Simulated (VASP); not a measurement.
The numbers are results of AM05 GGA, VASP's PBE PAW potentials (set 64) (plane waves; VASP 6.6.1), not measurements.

A VASP calculation is set up with these files.

**KPOINTS**
```
Automatic mesh
0
Gamma
9 9 9
0 0 0
```

POSCAR:
```
GaSb
1
    0.0000000000     3.0657903785     3.0657903785
    3.0657903785    -0.0000000000     3.0657903785
    3.0657903785     3.0657903785     0.0000000000
Ga Sb
1 1
Direct
  0.0000000000   0.0000000000   0.0000000000
  0.2500000000   0.2500000000   0.2500000000
```

INCAR:
```
LREAL = .FALSE.
ISMEAR = 1
SIGMA = 0.1
NSW = 60
IBRION = 2
ALGO = Normal   # blocked Davidson
LCHARG = .FALSE.
PREC = Accurate
SYSTEM = GaSb
ENCUT = 520   # plane-wave cut-off (eV)
GGA = AM   # AM05
EDIFFG = -0.01
EDIFF = 1E-6   # SCF stop (eV)
LWAVE = .FALSE.
LASPH = .TRUE.
NELM = 100   # most electronic steps
LMAXMIX = 4   # l cut-off of mixed one-centre charges
ISIF = 3
```

POTCAR, in this order: Ga_d Sb (PBE.64 set). Program: vasp_std.

Output

**OUTCAR**
```
 ion  position               nearest neighbor table
   1  0.000  0.000  0.000-   2 2.66   2 2.66   2 2.66   2 2.66
   2  0.250  0.250  0.250-   1 2.66   1 2.66   1 2.66   1 2.66
  LATTYP: Found a face centered cubic cell.
 ALAT       =     6.1315807570
 Subroutine PRICEL returns:
 Original cell was already a primitive cell.
 Subroutine GETGRP returns: Found 24 space group operations
The static configuration has the point symmetry T_d .
The dynamic configuration has the point symmetry T_d .
 Subroutine INISYM returns: Found 24 space group operations
 Subroutine IBZKPT returns following result:
 Found     35 irreducible k-points:

 Following reciprocal coordinates:
            Coordinates               Weight
  0.000000  0.000000  0.000000      1.000000
  0.111111  0.000000  0.000000      8.000000
  0.222222  0.000000  0.000000      8.000000
  0.333333  0.000000  0.000000      8.000000
  0.444444  0.000000  0.000000      8.000000
  0.111111  0.111111  0.000000      6.000000
  0.222222  0.111111  0.000000     24.000000
  0.333333  0.111111  0.000000     24.000000
  0.444444  0.111111  0.000000     24.000000
 -0.444444  0.111111  0.000000     24.000000
 -0.333333  0.111111  0.000000     24.000000
 -0.222222  0.111111  0.000000     24.000000
 -0.111111  0.111111  0.000000     12.000000
  0.222222  0.222222  0.000000      6.000000
  0.333333  0.222222  0.000000     24.000000
  0.444444  0.222222  0.000000     24.000000
 -0.444444  0.222222  0.000000     24.000000
 -0.333333  0.222222  0.000000     24.000000
 -0.222222  0.222222  0.000000     12.000000
  0.333333  0.333333  0.000000      6.000000
  0.444444  0.333333  0.000000     24.000000
 -0.444444  0.333333  0.000000     24.000000
 -0.333333  0.333333  0.000000     12.000000
  0.444444  0.444444  0.000000      6.000000
 -0.444444  0.444444  0.000000     12.000000
  0.333333  0.222222  0.111111     24.000000
  0.444444  0.222222  0.111111     48.000000
 -0.444444  0.222222  0.111111     48.000000
  0.444444  0.333333  0.111111     24.000000
 -0.444444  0.333333  0.111111     48.000000
 -0.333333  0.333333  0.111111     48.000000
 -0.222222  0.333333  0.111111     24.000000
 -0.444444  0.444444  0.111111     24.000000
 -0.333333  0.444444  0.111111     24.000000
 -0.333333  0.444444  0.222222     24.000000
   k-points           NKPTS =     35   k-points in BZ     NKDIM =     35   number of bands    NBANDS=     13
   number of dos      NEDOS =    301   number of ions     NIONS =      2
   total plane-waves  NPLWV =  32768
   dimension x,y,z NGX =    32 NGY =   32 NGZ =   32
   dimension x,y,z NGXF=    64 NGYF=   64 NGZF=   64
   ions per type =               1   1
   PREC   = accura    normal or accurate (medium, high low for compatibility)
   ISTART =      0    job   : 0-new  1-cont  2-samecut
   ICHARG =      2    charge: 1-file 2-atom 10-const
   ISPIN  =      1    spin polarized calculation?
   LNONCOLLINEAR =      F non collinear calculations
   LSORBIT =      F    spin-orbit coupling
   INIWAV =      1    electr: 0-lowe 1-rand  2-diag
   ENCUT  =  520.0 eV  38.22 Ry    6.18 a.u.   8.06  8.06  8.06*2*pi/ulx,y,z
   NELM   =    100;   NELMIN=  2; NELMDL= -5     # of ELM steps
   EDIFF  = 0.1E-05   stopping-criterion for ELM
   LREAL  =      F    real-space projection
   NLSPLINE    = F    spline interpolate recip. space projectors
   LMAXMIX     =    4 max onsite mixed and CHGCAR
   VOSKOWN=      0    Vosko Wilk Nusair interpolation
   EDIFFG = -.1E-01   stopping-criterion for IOM
   NSW    =     60    number of steps for IOM
   NBLOCK =      1;   KBLOCK =     60    inner block; outer block
   IBRION =      2    ionic relax: 0-MD 1-quasi-New 2-CG
...
```

File OSZICAR:
```
       N       E                     dE             d eps       ncg     rms          rms(c)
DAV:   1     0.786812475087E+02    0.78681E+02   -0.87898E+03   926   0.171E+03
DAV:   2    -0.173096696197E+01   -0.80412E+02   -0.78320E+02   985   0.316E+02
DAV:   3    -0.760943806364E+01   -0.58785E+01   -0.58146E+01  1170   0.736E+01
DAV:   4    -0.771587947780E+01   -0.10644E+00   -0.10639E+00  1032   0.110E+01
DAV:   5    -0.771894641934E+01   -0.30669E-02   -0.30669E-02  1179   0.163E+00    0.300E+00
DAV:   6    -0.765929081709E+01    0.59656E-01   -0.88444E-02  1249   0.558E+00    0.178E+00
DAV:   7    -0.764113365853E+01    0.18157E-01   -0.48919E-02  1065   0.219E+00    0.358E-01
DAV:   8    -0.764253426170E+01   -0.14006E-02   -0.60035E-03  1101   0.106E+00    0.897E-02
DAV:   9    -0.764332170972E+01   -0.78745E-03   -0.10858E-03   990   0.256E-01    0.343E-02
DAV:  10    -0.764339088813E+01   -0.69178E-04   -0.88792E-05  1075   0.613E-02    0.101E-02
DAV:  11    -0.764341448073E+01   -0.23593E-04   -0.39395E-05   975   0.444E-02    0.444E-03
DAV:  12    -0.764341627320E+01   -0.17925E-05   -0.43099E-06  1015   0.144E-02    0.113E-03
DAV:  13    -0.764341617254E+01    0.10067E-06   -0.12434E-07   595   0.411E-03
   1 F= -.76434162E+01 E0= -.76433916E+01  d E =-.764342E+01
```

**OUTCAR**
```
------------------------ aborting loop because EDIFF is reached ----------------------------------------
  FORCE on cell =-STRESS in cart. coord.  units (eV):
  Direction    XX          YY          ZZ          XY          YZ          ZX
  --------------------------------------------------------------------------------------
  Total       -0.0182062     -0.0182062     -0.0182062      0.0000000      0.0000000     -0.0000000
  in kB       -0.5061435     -0.5061435     -0.5061435      0.0000000      0.0000000     -0.0000000
  external PRESSURE =      -0.5061435 kB  Pullay stress =       0.0000000 kB
  volume of cell :       57.63
      direct lattice vectors                 reciprocal lattice vectors
     0.000000000  3.065790379  3.065790379    -0.163090081  0.163090081  0.163090081
     3.065790379  0.000000000  3.065790379     0.163090081 -0.163090081  0.163090081
     3.065790379  3.065790379  0.000000000     0.163090081  0.163090081 -0.163090081
  FREE ENERGIE OF THE ION-ELECTRON SYSTEM (eV)
  ---------------------------------------------------
  free  energy   TOTEN  =        -7.6434161725 eV

  energy  without entropy=       -7.6433423624  energy(sigma->0) =       -7.64339157

 reached required accuracy - stopping structural energy minimisation
```
(Selected blocks of OUTCAR.)

The compound is GaSb in the zinc blende structure. It was relaxed first. The start is the result of an earlier pass.
